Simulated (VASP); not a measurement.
An input for the unnamed code (written as the equivalent of a VASP run, and not itself run):

Unnamed-code input:
```yaml
crystal:
  lattice:
    - [0.0000000, 3.3536446, 3.3536446]
    - [3.3536446, 0.0000000, 3.3536446]
    - [3.3536446, 3.3536446, 0.0000000]
  atoms:
    - { symbol: Sn, position: [1.0000000, 1.0000000, 0.0000000] }
    - { symbol: Sn, position: [0.2500000, 0.2500000, 0.2500000] }
kpoints:
  mp_grid: { grid: [11, 11, 11] }
hamiltonian:
  xc: revpbe
  pseudopotentials: { kind: paw }
scf:
  occupations: { method: tetrahedron }
  max_iter: 100
output: { forces: true, stress: true, eigenvalues: true }
```

Task: Translate this input to VASP (INCAR, KPOINTS, POSCAR, choice of POTCAR).

Result: Several could match; the one computed here: 
File KPOINTS:
```
Automatic
0
Gamma
11 11 11
```

File POSCAR:
```
Sn
1
   -0.0000000000     3.3536445598     3.3536445598
    3.3536445598     0.0000000000     3.3536445598
    3.3536445598     3.3536445598    -0.0000000000
Sn
2
Direct
  1.0000000000   1.0000000000   0.0000000000
  0.2500000000   0.2500000000   0.2500000000
```

**INCAR**
```
SYSTEM = Sn
PREC = Accurate
ENCUT = 520
EDIFF = 1E-7
NELM = 100
ALGO = Normal
LREAL = .FALSE.
LASPH = .TRUE.
ISMEAR = -5
GGA = RE
LMAXMIX = 4
LWAVE = .FALSE.
LCHARG = .TRUE.
LORBIT = 11
NEDOS = 601
ISIF = 2
```

POTCAR, in this order: Sn_d (PBE.64 set). Program: vasp_std.

What does not carry over: each code has its own PAW files, so the cut-off isn't converted (ENCUT is set for VASP's; basis.ecutwfc is left out, and the unnamed code then takes the one that its files recommend); the unnamed code stops its SCF on the density residual and VASP on the energy change (EDIFF).

The compound is Sn in the diamond structure, grey tin, stable below 13 °C. It was relaxed first, which changed the volume by +10 %.
